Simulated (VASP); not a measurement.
Calculation: LDA (Ceperley-Alder, Perdew-Zunger), VASP's LDA PAW potentials (set 64) (plane waves; VASP).

VASP input:

INCAR:
```
NSW = 30   ! most ionic steps
EDIFF = 1E-6   ! SCF stop (eV)
LWAVE = .False.
ISMEAR = 0
EDIFFG = -0.01
SYSTEM = GaN
LREAL = .False.   ! projection in real space or not
NELM = 100   ! most electronic steps
LASPH = .True.
IBRION = 2
LATTICE_CONSTRAINTS = .FALSE. .FALSE. .TRUE.
PREC = Accurate
LCHARG = .False.
LMAXMIX = 4
ENCUT = 620
ISIF = 3   ! ions, shape and volume
ALGO = Normal
SIGMA = 0.05
```

KPOINTS:
```
Automatic mesh
0
Gamma
5 7 7
0 0 0
```

File POSCAR:
```
GaN
1.0
  4.5972939081   0.0000000000   0.0000000000
  0.0000000000   3.2518742020   0.0000000000
  0.0000000000   0.0000000000   3.1070346775
Ga N
2 2
Direct
  0.9971798317   0.0000000000   0.0000000000
  0.4971798317   0.5000000000   0.5000000000
  0.2528201683   0.0000000000   0.5000000000
  0.7528201683   0.5000000000   0.0000000000
```

POTCAR, in this order: Ga_d N (LDA.64 set). Program: vasp_std.

The run wrote:

OSZICAR:
```
       N       E                     dE             d eps       ncg     rms          rms(c)
DAV:   1     0.277546899817E+03    0.27755E+03   -0.20742E+04  2340   0.332E+03
DAV:   2     0.437479369150E+01   -0.27317E+03   -0.26417E+03  2312   0.546E+02
DAV:   3    -0.302659309372E+02   -0.34641E+02   -0.34314E+02  2394   0.157E+02
DAV:   4    -0.317375844344E+02   -0.14717E+01   -0.14666E+01  2954   0.331E+01
DAV:   5    -0.317586106104E+02   -0.21026E-01   -0.21019E-01  2352   0.368E+00    0.105E+01
DAV:   6    -0.278091252170E+02    0.39495E+01   -0.15356E+01  3826   0.579E+01    0.318E+00
DAV:   7    -0.278444317864E+02   -0.35307E-01   -0.13908E+00  2238   0.996E+00    0.252E+00
DAV:   8    -0.278091486521E+02    0.35283E-01   -0.35525E-01  3618   0.720E+00    0.107E+00
DAV:   9    -0.277841635994E+02    0.24985E-01   -0.11232E-01  3644   0.541E+00    0.342E-01
DAV:  10    -0.277852856906E+02   -0.11221E-02   -0.62790E-03  2526   0.846E-01    0.148E-01
DAV:  11    -0.277847653182E+02    0.52037E-03   -0.27126E-03  3404   0.988E-01    0.425E-02
DAV:  12    -0.277847940586E+02   -0.28740E-04   -0.29587E-04  2154   0.123E-01    0.479E-02
DAV:  13    -0.277848108336E+02   -0.16775E-04   -0.18173E-05  3278   0.479E-02    0.661E-02
DAV:  14    -0.277847898897E+02    0.20944E-04   -0.30585E-04  3674   0.215E-01    0.375E-02
DAV:  15    -0.277847999364E+02   -0.10047E-04   -0.31396E-05  3366   0.557E-02    0.514E-02
DAV:  16    -0.277847886779E+02    0.11258E-04   -0.10442E-05  2530   0.404E-02    0.337E-02
DAV:  17    -0.277847812264E+02    0.74515E-05   -0.17560E-05  2910   0.450E-02    0.104E-02
DAV:  18    -0.277847808416E+02    0.38478E-06   -0.64238E-06  2730   0.197E-02
   1 F= -.27784781E+02 E0= -.27784781E+02  d E =-.277848E+02
```

File OUTCAR:
```
------------------------ aborting loop because EDIFF is reached ----------------------------------------
  FORCE on cell =-STRESS in cart. coord.  units (eV):
  Direction    XX          YY          ZZ          XY          YZ          ZX
  --------------------------------------------------------------------------------------
  Total       -2.9955585     -4.0888262      0.0175471      0.0000000      0.0000000      0.0000000
  in kB     -103.3252057   -141.0350735      0.6052498      0.0000000      0.0000000      0.0000000
  external PRESSURE =     -81.2516765 kB  Pullay stress =       0.0000000 kB
  volume of cell :       46.45
      direct lattice vectors                 reciprocal lattice vectors
     4.597293908  0.000000000  0.000000000     0.217519267  0.000000000  0.000000000
     0.000000000  3.251874202  0.000000000     0.000000000  0.307514971  0.000000000
     0.000000000  0.000000000  3.107034678     0.000000000  0.000000000  0.321850286
  FREE ENERGIE OF THE ION-ELECTRON SYSTEM (eV)
  ---------------------------------------------------
  free  energy   TOTEN  =       -27.7847808416 eV

  energy  without entropy=      -27.7847808416  energy(sigma->0) =      -27.78478084

 reached required accuracy - stopping structural energy minimisation
```
(Selected blocks of OUTCAR.)

File OUTCAR:
```
 val. band max:        5.0629946692   @ k =   0.0000   0.0000   0.0000

 cond. band min:       6.4814599276   @ k =   0.0000   0.0000   0.0000


 Fermi energy:         5.2655458927

 k-point     1 :       0.0000    0.0000    0.0000
  band No.  band energies     occupation
      1     -10.8056      2.00000
      2      -9.8759      2.00000
      3      -8.6928      2.00000
      4      -8.6724      2.00000
      5      -8.6599      2.00000
      6      -8.5875      2.00000
      7      -8.3967      2.00000
      8      -8.3734      2.00000
      9      -8.3713      2.00000
     10      -8.3690      2.00000
     11      -8.3041      2.00000
     12      -6.5802      2.00000
     13      -1.4372      2.00000
     14       1.9992      2.00000
     15       2.6317      2.00000
     16       4.7672      2.00000
     17       4.7868      2.00000
     18       5.0630      2.00000
     19       6.4815      0.00000
     20       8.1118      0.00000
     21      11.6237      0.00000
     22      14.3647      0.00000

 k-point     2 :       0.2000    0.0000    0.0000
  band No.  band energies     occupation
      1     -10.6664      2.00000
      2      -9.9059      2.00000
      3      -8.6512      2.00000
      4      -8.6463      2.00000
      5      -8.6371      2.00000
      6      -8.5694      2.00000
      7      -8.4245      2.00000
      8      -8.4013      2.00000
      9      -8.3840      2.00000
     10      -8.3649      2.00000
     11      -8.3106      2.00000
     12      -7.0385      2.00000
     13      -0.7986      2.00000
     14       2.2173      2.00000
     15       2.8304      2.00000
     16       3.7049      2.00000
     17       4.4324      2.00000
     18       4.7841      2.00000
     19       7.5730      0.00000
     20       8.4428      0.00000
     21      11.7272      0.00000
     22      14.1704      0.00000

 k-point     3 :       0.4000    0.0000    0.0000
  band No.  band energies     occupation
      1     -10.3341      2.00000
...
```

The compound is GaN in the zinc blende structure, a metastable form; wurtzite is the usual one. This cell is a film held at an in-plane strain of +3 % and +3 %.
